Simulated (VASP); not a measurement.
Computed with r2SCAN meta-GGA, VASP's PBE PAW potentials (set 64) (plane waves; VASP).

VASP ran on this input.

### KPOINTS
```
Automatic mesh
0
Gamma
6 6 7
0 0 0
```

INCAR:
```
SYSTEM = Fe3Ge
PREC = Accurate
ENCUT = 400
EDIFF = 1E-6
NELM = 100
ALGO = Normal
LREAL = .FALSE.
LASPH = .TRUE.
ISMEAR = 1
SIGMA = 0.1
METAGGA = R2SCAN
LMIXTAU = .TRUE.
LMAXMIX = 4
ISPIN = 2
LORBIT = 10
LWAVE = .FALSE.
LCHARG = .FALSE.
IBRION = 2
ISIF = 3
NSW = 60
EDIFFG = -0.02
```

File POSCAR:
```
Fe3Ge
1.0
  5.1612962210   0.0000000000   0.0000000000
 -2.5806481105   4.4698134822   0.0000000000
  0.0000000000   0.0000000000   4.2146563047
Fe Ge
6 2
Cartesian
  2.5806481108   3.0319864516   1.0536640762
 -0.0000000003   1.4378270306   3.1609922285
 -1.3354533311   3.7508999671   3.1609922285
  3.9161014416   0.7189135151   1.0536640762
  1.2451947794   0.7189135151   1.0536640762
  1.3354533311   3.7508999671   3.1609922285
 -0.0000025806   2.9798771447   1.0536640762
  2.5806506911   1.4899363375   3.1609922285
```

POTCAR, in this order: Fe Ge_d (PBE.64 set). Program: vasp_std. The INCAR's line for the spin-polarised start is left out here.

The resulting files:

### OSZICAR
```
       N       E                     dE             d eps       ncg     rms          rms(c)
DAV:   1     0.681805604824E+03    0.68181E+03   -0.27284E+04  6702   0.282E+03
DAV:   2     0.128571000638E+02   -0.66895E+03   -0.63124E+03  5936   0.683E+02
DAV:   3    -0.117317160081E+03   -0.13017E+03   -0.11858E+03  5936   0.220E+02
DAV:   4    -0.126428775644E+03   -0.91116E+01   -0.89701E+01  6861   0.676E+01
DAV:   5    -0.126630717149E+03   -0.20194E+00   -0.20168E+00  6804   0.105E+01    0.299E+01
DAV:   6    -0.117080160478E+03    0.95506E+01   -0.10210E+02  6848   0.932E+01    0.238E+01
DAV:   7    -0.114108411609E+03    0.29717E+01   -0.13188E+01  6732   0.388E+01    0.115E+01
DAV:   8    -0.114294827333E+03   -0.18642E+00   -0.14474E+00  7706   0.670E+00    0.535E+00
DAV:   9    -0.114282071808E+03    0.12756E-01   -0.23979E-01  6927   0.379E+00    0.191E+00
DAV:  10    -0.114286759733E+03   -0.46879E-02   -0.88967E-02  7963   0.223E+00    0.493E-01
DAV:  11    -0.114291364370E+03   -0.46046E-02   -0.10613E-02  6483   0.691E-01    0.344E-01
DAV:  12    -0.114291338221E+03    0.26150E-04   -0.14877E-03  6676   0.404E-01    0.919E-02
DAV:  13    -0.114291334356E+03    0.38646E-05   -0.23607E-04  7216   0.116E-01    0.366E-02
DAV:  14    -0.114291381787E+03   -0.47430E-04   -0.87502E-05  6315   0.588E-02    0.286E-02
DAV:  15    -0.114291374525E+03    0.72616E-05   -0.96312E-06  5961   0.217E-02    0.762E-03
DAV:  16    -0.114291370945E+03    0.35795E-05   -0.24909E-06  4588   0.123E-02    0.348E-03
DAV:  17    -0.114291371685E+03   -0.73935E-06   -0.23926E-07  3398   0.396E-03
   1 F= -.11429137E+03 E0= -.11429144E+03  d E =-.114291E+03  mag=    15.0304
       N       E                     dE             d eps       ncg     rms          rms(c)
DAV:   1    -0.114295346549E+03   -0.39756E-02   -0.91990E-02  6344   0.312E+00    0.526E-01
DAV:   2    -0.114292145222E+03    0.32013E-02   -0.15297E-02  6477   0.140E+00    0.393E-01
DAV:   3    -0.114291737338E+03    0.40788E-03   -0.10087E-03  6935   0.376E-01    0.159E-01
DAV:   4    -0.114291533626E+03    0.20371E-03   -0.28634E-04  8165   0.134E-01    0.645E-02
DAV:   5    -0.114291450725E+03    0.82901E-04   -0.99999E-05  7766   0.845E-02    0.208E-02
DAV:   6    -0.114291446150E+03    0.45753E-05   -0.18992E-05  6263   0.428E-02    0.100E-02
DAV:   7    -0.114291448444E+03   -0.22937E-05   -0.10091E-06  3813   0.850E-03    0.574E-03
DAV:   8    -0.114291450106E+03   -0.16624E-05   -0.29047E-07  3233   0.418E-03    0.214E-03
DAV:   9    -0.114291450598E+03   -0.49207E-06   -0.93703E-08  3178   0.285E-03
   2 F= -.11429145E+03 E0= -.11429146E+03  d E =-.789132E-04  mag=    15.0683
```

### OUTCAR
```
------------------------ aborting loop because EDIFF is reached ----------------------------------------
  FORCE on cell =-STRESS in cart. coord.  units (eV):
  Direction    XX          YY          ZZ          XY          YZ          ZX
  --------------------------------------------------------------------------------------
  Total       -0.0677879     -0.0677879     -0.0927076      0.0000000      0.0000000      0.0000000
  in kB       -1.1142821     -1.1142821     -1.5239055      0.0000000      0.0000000      0.0000000
  external PRESSURE =      -1.2508232 kB  Pullay stress =       0.0000000 kB
  volume of cell :       97.47
      direct lattice vectors                 reciprocal lattice vectors
     5.164043383  0.000000000  0.000000000     0.193646708  0.111801983  0.000000000
    -2.582021692  4.472192594 -0.000000000    -0.000000000  0.223603966  0.000000000
     0.000000000 -0.000000000  4.220437284    -0.000000000  0.000000000  0.236942272
 POSITION                                       TOTAL-FORCE (eV/Angst)
 -----------------------------------------------------------------------------------
      2.58202      3.03297      1.05511         0.000000      0.001377     -0.000000
     -0.00000      1.43922      3.16533         0.000000     -0.001377      0.000000
     -1.33562      3.75258      3.16533        -0.001193      0.000689     -0.000000
      3.91764      0.71961      1.05511         0.001193     -0.000689      0.000000
      1.24640      0.71961      1.05511        -0.001193     -0.000689      0.000000
      1.33562      3.75258      3.16533         0.001193      0.000689     -0.000000
     -0.00000      2.98146      1.05511         0.000000     -0.000000      0.000000
      2.58202      1.49073      3.16533         0.000000     -0.000000      0.000000
 -----------------------------------------------------------------------------------
    total drift:                               -0.000332      0.000191      0.000013
  FREE ENERGIE OF THE ION-ELECTRON SYSTEM (eV)
  ---------------------------------------------------
  free  energy   TOTEN  =      -114.2914505980 eV

  energy  without entropy=     -114.2914913364  energy(sigma->0) =     -114.29146418

 total charge

# of ion       s       p       d       tot
------------------------------------------
    1        0.440   0.531   6.259   7.230
    2        0.440   0.531   6.259   7.230
    3        0.440   0.531   6.259   7.230
    4        0.440   0.531   6.259   7.230
    5        0.440   0.531   6.259   7.230
    6        0.440   0.531   6.259   7.230
    7        1.068   1.340  10.087  12.494
    8        1.068   1.340  10.087  12.494
--------------------------------------------------
tot          4.775   5.867  57.726  68.368

 magnetization (x)

# of ion       s       p       d       tot
------------------------------------------
    1        0.003  -0.027   2.629   2.605
    2        0.003  -0.027   2.629   2.605
    3        0.003  -0.027   2.629   2.605
    4        0.003  -0.027   2.629   2.605
    5        0.003  -0.027   2.629   2.605
    6        0.003  -0.027   2.629   2.605
    7        0.002  -0.167   0.000  -0.165
    8        0.002  -0.167   0.000  -0.165
--------------------------------------------------
tot          0.021  -0.495  15.773  15.300

 reached required accuracy - stopping structural energy minimisation
```
(Selected blocks of OUTCAR.)

**CONTCAR**
```
Fe3Ge
   1.00000000000000
     5.1640433830461463    0.0000000000000000    0.0000000000000000
    -2.5820216915230731    4.4721925940621672   -0.0000000000000000
     0.0000000000000000   -0.0000000000000000    4.2204372836149071
  Fe              Ge
     6     2
Direct
     0.8390922427238309    0.6781844853476600    0.2500000000000000
     0.1609077572761691    0.3218155146523400    0.7500000000000000
     0.1609077572761691    0.8390922427238309    0.7500000000000000
     0.8390922427238309    0.1609077572761691    0.2500000000000000
     0.3218155145523454    0.1609077572761691    0.2500000000000000
     0.6781844854476546    0.8390922427238309    0.7500000000000000
     0.3333330000000032    0.6666669999999968    0.2500000000000000
     0.6666669999999968    0.3333330000000032    0.7500000000000000
```

### OUTCAR
```
 val. band max:        7.3095236302   @ k =   0.0000   0.0000   0.2857

 cond. band min:       7.3255077841   @ k =   0.3333   0.3333   0.4286


 Fermi energy:         7.3234390605

 spin component 1

 k-point     1 :       0.0000    0.0000    0.0000
  band No.  band energies     occupation
      1     -18.0733      1.00000
      2     -18.0732      1.00000
      3     -18.0691      1.00000
      4     -18.0691      1.00000
      5     -18.0680      1.00000
      6     -18.0603      1.00000
      7     -18.0602      1.00000
      8     -18.0593      1.00000
      9     -18.0436      1.00000
     10     -18.0435      1.00000
     11      -5.2041      1.00000
     12      -2.1708      1.00000
     13       1.5131      1.00000
     14       1.9564      1.00000
     15       2.1863      1.00000
     16       2.1864      1.00000
     17       2.3038      1.00000
     18       2.3038      1.00000
     19       2.3868      1.00000
     20       2.6499      1.00000
     21       2.6500      1.00000
     22       3.1157      1.00000
     23       3.1158      1.00000
     24       3.2919      1.00000
     25       3.8116      1.00000
     26       3.9767      1.00000
     27       3.9878      1.00000
     28       3.9878      1.00000
     29       4.1863      1.00000
     30       4.1864      1.00000
     31       4.3457      1.00000
     32       4.6217      1.00000
     33       4.6218      1.00000
     34       4.8214      1.00000
     35       4.8216      1.00000
     36       5.0719      1.00000
     37       5.0719      1.00000
     38       5.1274      1.00000
     39       5.1274      1.00000
     40       5.9685      1.00000
     41       6.0208      1.00000
     42       6.0232      1.00000
     43       6.1461      1.00000
     44       6.1615      1.00000
     45       6.8402      1.00000
     46       6.8403      1.00000
     47       7.8017     -0.00000
     48       7.8018     -0.00000
     49       9.5341      0.00000
...
```

The run has a spin-polarised start.

The structure comes from a computed database's Fe3Ge entry (P6_3/mmc); how it stands against other phases isn't given here. This run relaxes it. Symmetry was kept, so distortions that lower it aren't found. The start is the result of an earlier pass.
